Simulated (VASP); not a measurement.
VASP runs on BaPd$_{2}$P$_{4}$ (space group I4/mmm) share one base input (LDA (Ceperley-Alder, Perdew-Zunger), plane waves, VASP's LDA PAW potentials (set 64)) and change the settings named in each case.

INCAR:
```
LMAXMIX=4   ! l cut-off of mixed one-centre charges
SYSTEM=Ba(P2Pd)2
LWAVE=F
EDIFF=1E-6   ! SCF stop (eV)
LCHARG=F
LREAL=F   ! projection in real space or not
ENCUT=300
SIGMA=0.136   ! width (eV)
ALGO=Normal   ! blocked Davidson
PREC=Accurate
ISMEAR=-1
ISIF=2
NELM=100   ! most electronic steps
LASPH=T
```

File KPOINTS:
```
Automatic mesh
0
Gamma
6 6 6
0 0 0
```

File POSCAR:
```
Ba(P2Pd)2
5.6868690
 -0.6017212635   0.6017212635   0.5252266229
  0.6017212635  -0.6017212635   0.5252266229
  0.6017212635   0.6017212635  -0.5252266229
Ba P Pd
1 4 2
Direct
  0.0000000000   0.0000000000   0.0000000000
  0.2738100000   0.5000000000   0.7738100000
  0.7261900000   0.5000000000   0.2261900000
  0.5000000000   0.7261900000   0.2261900000
  0.5000000000   0.2738100000   0.7738100000
  0.7500000000   0.2500000000   0.5000000000
  0.2500000000   0.7500000000   0.5000000000
```

POTCAR, in this order: Ba_sv P Pd (LDA.64 set). Program: vasp_std.

```
change                                                                                                                                                                          E(σ→0) (eV/atom)  pressure (GPa)  largest force (eV/Å)  −TS (eV)
------------------------------------------------------------------------------------------------------------------------------------------------------------------------------  ----------------  --------------  --------------------  --------
base run                                                                                                                                                                                 -6.3476           -4.59                 0.392   -0.1208
GGA = PS, POTCAR Ba_sv P Pd (PBE.64 set)                                                                                                                                                 -6.0173           -2.30                 0.384   -0.1206
GGA_COMPAT = .FALSE., LNONCOLLINEAR = .TRUE., LSORBIT = .TRUE., MAGMOM = 0.0 0.0 0.0 0.0 0.0 0.0 0.0 0.0 0.0 0.0 0.0 0.0 0.0 0.0 0.0 0.0 0.0 0.0 0.0 0.0 0.0, program vasp_ncl           -6.3870           -4.57                 0.396   -0.1211
KPOINTS 7×7×7 Γ-centred mesh                                                                                                                                                             -6.3480           -4.59                 0.399   -0.1178
```
 Energies of different potentials or functionals have different zeros.  Unless said otherwise, spin-orbit coupling is left out, though it shifts the bands of the heavy elements here. At 300 eV the pressure can carry a Pulay error.

Left out are runs that ran out of time, are held back, or changed the cell or the kind of run, fixed moments of cells without a moment, rows past the twelfth, gaps on odd meshes, pressures of charged cells and columns that move by less than the noise.

The structure comes from a computed database's BaPd2P4 entry (I4/mmm); how it stands against other phases isn't given here. The cell was not relaxed at this level, forces remain on its atoms.
